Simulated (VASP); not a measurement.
```
SnS2
1.0
    1.81390    -3.14177     0.00000
    1.81390     3.14177     0.00000
    0.00000     0.00000     5.84468
Sn S
1 2
Direct
  0.00000   0.00000   0.00000
  0.33333   0.66667   0.24782
  0.66667   0.33333   0.75218
```

Method: r2SCAN+rVV10, VASP's PBE PAW potentials (set 64) (plane waves; VASP). Settings: 520 eV cut-off, 7×7×4 Γ-centred mesh, Gaussian smearing of 0.050 eV, potentials Sn_d S.

Problem. The ions and cell shape at fixed volume are relaxed. What does this cell relax into?

Solution. 
```
SnS2
1.0
    1.82353    -3.15846     0.00000
    1.82353     3.15846     0.00000
    0.00000     0.00000     5.78310
Sn S
1 2
Direct
  0.00000   0.00000   0.00000
  0.33333   0.66667   0.25308
  0.66667   0.33333   0.74692
```
Space group P-3m1 (164), at a tolerance of 0.03 Å.

Problem. How much energy does the relaxation gain?

Solution. The energy (σ→0) changes by -3.2 meV/atom, in 5 ionic steps.

The compound is SnS2 in the 1T layered structure. This cell is one point of a volume scan, at 0.97 of the reference volume. Symmetry was kept, so distortions that lower it aren't found.
